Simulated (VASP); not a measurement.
These are PBE GGA, VASP's PBE PAW potentials (set 64) (plane waves; VASP) values and carry that method's errors.

The input files of a VASP run:

File POSCAR:
```
K
5.4257480
 -0.5000000000   0.4919106085   0.4719950134
  0.5000000000  -0.4919106085   0.4719950134
  0.5000000000   0.4919106085  -0.4719950134
K
1
Cart
  0.0000000000   0.0000000000   0.0000000000
```

### KPOINTS
```
Automatic mesh
0
Gamma
9 9 9
0 0 0
```

### INCAR
```
SYSTEM = K
ISMEAR = 1   ! Methfessel-Paxton
LASPH = .TRUE.   ! aspherical one-centre terms
ALGO = Normal   ! blocked Davidson
ENCUT = 400
GGA = PE   ! PBE
NELM = 100   ! most electronic steps
PREC = Accurate
LREAL = .FALSE.   ! projection in real space or not
ISIF = 2
SIGMA = 0.1   ! width (eV)
EDIFF = 1E-6   ! SCF stop (eV)
LCHARG = .FALSE.
LWAVE = .FALSE.
```

POTCAR, in this order: K_sv (PBE.64 set). Program: vasp_std.

What VASP printed:

OUTCAR:
```
 ion  position               nearest neighbor table
   1  0.000  0.000  0.000-
  LATTYP: Found a body centered orthorhombic cell.
 ALAT       =     5.1218520000
 B/A-ratio  =     1.0421945031
 C/A-ratio  =     1.0593332256
 Subroutine PRICEL returns:
 Original cell was already a primitive cell.
 Subroutine GETGRP returns: Found  8 space group operations
The static configuration has the point symmetry D_2h.
The dynamic configuration has the point symmetry D_2h.
 Subroutine INISYM returns: Found  8 space group operations
 Subroutine IBZKPT returns following result:
 Found    125 irreducible k-points:

 Following reciprocal coordinates:
            Coordinates               Weight
  0.000000  0.000000  0.000000      1.000000
  0.111111  0.000000 -0.000000      4.000000
  0.222222  0.000000  0.000000      4.000000
  0.333333  0.000000  0.000000      4.000000
  0.444444  0.000000  0.000000      4.000000
  0.000000  0.111111  0.000000      4.000000
  0.111111  0.111111  0.000000      8.000000
  0.222222  0.111111 -0.000000      8.000000
  0.333333  0.111111 -0.000000      8.000000
  0.444444  0.111111  0.000000      8.000000
 -0.444444  0.111111  0.000000      8.000000
 -0.333333  0.111111  0.000000      8.000000
 -0.222222  0.111111  0.000000      8.000000
 -0.111111  0.111111  0.000000      4.000000
 -0.000000  0.222222  0.000000      4.000000
  0.111111  0.222222  0.000000      8.000000
  0.222222  0.222222  0.000000      8.000000
  0.333333  0.222222  0.000000      8.000000
  0.444444  0.222222 -0.000000      8.000000
 -0.444444  0.222222  0.000000      8.000000
 -0.333333  0.222222  0.000000      8.000000
 -0.222222  0.222222  0.000000      4.000000
 -0.111111  0.222222  0.000000      8.000000
 -0.000000  0.333333  0.000000      4.000000
  0.111111  0.333333  0.000000      8.000000
  0.222222  0.333333  0.000000      8.000000
  0.333333  0.333333  0.000000      8.000000
  0.444444  0.333333  0.000000      8.000000
 -0.444444  0.333333  0.000000      8.000000
 -0.333333  0.333333  0.000000      4.000000
 -0.222222  0.333333  0.000000      8.000000
 -0.111111  0.333333  0.000000      8.000000
 -0.000000  0.444444  0.000000      4.000000
  0.111111  0.444444  0.000000      8.000000
  0.222222  0.444444  0.000000      8.000000
  0.333333  0.444444  0.000000      8.000000
  0.444444  0.444444  0.000000      8.000000
 -0.444444  0.444444  0.000000      4.000000
 -0.333333  0.444444  0.000000      8.000000
 -0.222222  0.444444  0.000000      8.000000
   k-points           NKPTS =    125   k-points in BZ     NKDIM =    125   number of bands    NBANDS=      8
   number of dos      NEDOS =    301   number of ions     NIONS =      1
   total plane-waves  NPLWV =  27000
   dimension x,y,z NGX =    30 NGY =   30 NGZ =   30
   dimension x,y,z NGXF=    60 NGYF=   60 NGZF=   60
   ions per type =               1
   PREC   = accura    normal or accurate (medium, high low for compatibility)
   ISTART =      0    job   : 0-new  1-cont  2-samecut
   ICHARG =      2    charge: 1-file 2-atom 10-const
   ISPIN  =      1    spin polarized calculation?
   LNONCOLLINEAR =      F non collinear calculations
   LSORBIT =      F    spin-orbit coupling
   INIWAV =      1    electr: 0-lowe 1-rand  2-diag
   ENCUT  =  400.0 eV  29.40 Ry    5.42 a.u.   7.48  7.48  7.48*2*pi/ulx,y,z
   NELM   =    100;   NELMIN=  2; NELMDL= -5     # of ELM steps
   EDIFF  = 0.1E-05   stopping-criterion for ELM
   LREAL  =      F    real-space projection
   NLSPLINE    = F    spline interpolate recip. space projectors
...
```

File OSZICAR:
```
       N       E                     dE             d eps       ncg     rms          rms(c)
DAV:   1     0.374759296498E+02    0.37476E+02   -0.32025E+03  2008   0.699E+02
DAV:   2     0.950103640037E-02   -0.37466E+02   -0.37255E+02  2056   0.193E+02
DAV:   3    -0.103035589234E+01   -0.10399E+01   -0.10336E+01  3200   0.290E+01
DAV:   4    -0.104937116503E+01   -0.19015E-01   -0.18999E-01  3048   0.318E+00
DAV:   5    -0.104955990376E+01   -0.18874E-03   -0.18874E-03  3504   0.223E-01    0.198E+00
DAV:   6    -0.104965503767E+01   -0.95134E-04   -0.13438E-03  3240   0.272E-01    0.123E+00
DAV:   7    -0.104998791981E+01   -0.33288E-03   -0.28881E-03  3224   0.386E-01    0.563E-02
DAV:   8    -0.105004755078E+01   -0.59631E-04   -0.13382E-04  2928   0.159E-01    0.162E-02
DAV:   9    -0.105005755796E+01   -0.10007E-04   -0.15167E-05  3248   0.295E-02    0.443E-03
DAV:  10    -0.105005758160E+01   -0.23647E-07   -0.12243E-06  2848   0.910E-03
   1 F= -.10500576E+01 E0= -.10501165E+01  d E =0.176768E-03
```

**OUTCAR**
```
------------------------ aborting loop because EDIFF is reached ----------------------------------------
  FORCE on cell =-STRESS in cart. coord.  units (eV):
  Direction    XX          YY          ZZ          XY          YZ          ZX
  --------------------------------------------------------------------------------------
  Total       -0.0279906     -0.0054002     -0.0091068      0.0000000      0.0000000      0.0000000
  in kB       -0.6046307     -0.1166513     -0.1967189      0.0000000      0.0000000      0.0000000
  external PRESSURE =      -0.3060003 kB  Pullay stress =       0.0000000 kB
  volume of cell :       74.17
      direct lattice vectors                 reciprocal lattice vectors
    -2.712874000  2.668983000  2.560926000     0.000000000  0.187337274  0.195241877
     2.712874000 -2.668983000  2.560926000     0.184306385  0.000000000  0.195241877
     2.712874000  2.668983000 -2.560926000     0.184306385  0.187337274  0.000000000
 POSITION                                       TOTAL-FORCE (eV/Angst)
 -----------------------------------------------------------------------------------
      0.00000      0.00000      0.00000        -0.000000     -0.000000      0.000000
 -----------------------------------------------------------------------------------
    total drift:                                0.000000     -0.000000      0.000000
  FREE ENERGIE OF THE ION-ELECTRON SYSTEM (eV)
  ---------------------------------------------------
  free  energy   TOTEN  =        -1.0500575816 eV

  energy  without entropy=       -1.0502343499  energy(sigma->0) =       -1.05011650
```
(Selected blocks of OUTCAR.)

The compound is K in the bcc structure. The cell was not relaxed at this level, and the lattice is strained from cubic to body-centred orthorhombic.
